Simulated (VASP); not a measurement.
Data:

```
CoO
1.0
    0.00000     2.15708     2.15708
    2.15708     0.00000     2.15708
    2.15708     2.15708     0.00000
Co O
1 1
Direct
  0.00000   0.00000   0.00000
  0.50000   0.50000   0.50000
```
Starting moments (μB, in the order of the record's atoms Co O): 3.0 0.0.

Method: PBE GGA, VASP's PBE PAW potentials (set 64) (plane waves; VASP). Run with 400 eV cut-off, 13×13×13 Γ-centred mesh, Fermi-Dirac smearing of 0.10 eV, potentials Co O.

At this cut-off the stress carries a Pulay error, which pulls relaxed volumes low. Energy and stress use the plane-wave basis of the starting cell. With one Co per cell the run is ferromagnetic, whereas CoO's ground state is antiferromagnetic. Other spin orders were not tried in this run.

**Question.** The ions, cell shape and volume are relaxed. Give the cell that the relaxation ends in.

**Answer.** 
```
CoO
1.0
    0.00000     2.10656     2.10656
    2.10656     0.00000     2.10656
    2.10656     2.10656     0.00000
Co O
1 1
Direct
  0.00000   0.00000   0.00000
  0.50000   0.50000   0.50000
```
Space group Fm-3m (225), at a tolerance of 0.03 Å. The cell ends with 2.74 μB, on the sites 2.44 0.26 μB.

**Question.** How do energy and volume change from the first to the last step?

**Answer.** The energy (σ→0) changes by -29.2 meV/atom and the volume by -6.9 %, in 3 ionic steps.

The structure comes from a measured CoO entry of the Crystallography Open Database, but the starting cell was scaled, so the change in volume isn't PBE's difference from the measured cell. Symmetry was kept, so distortions that lower it aren't found. The run is one of a series of settings (EDIFFG = -0.01, IBRION = 2, ISIF = 3, NSW = 50 against the base run), some of them coarse on purpose.
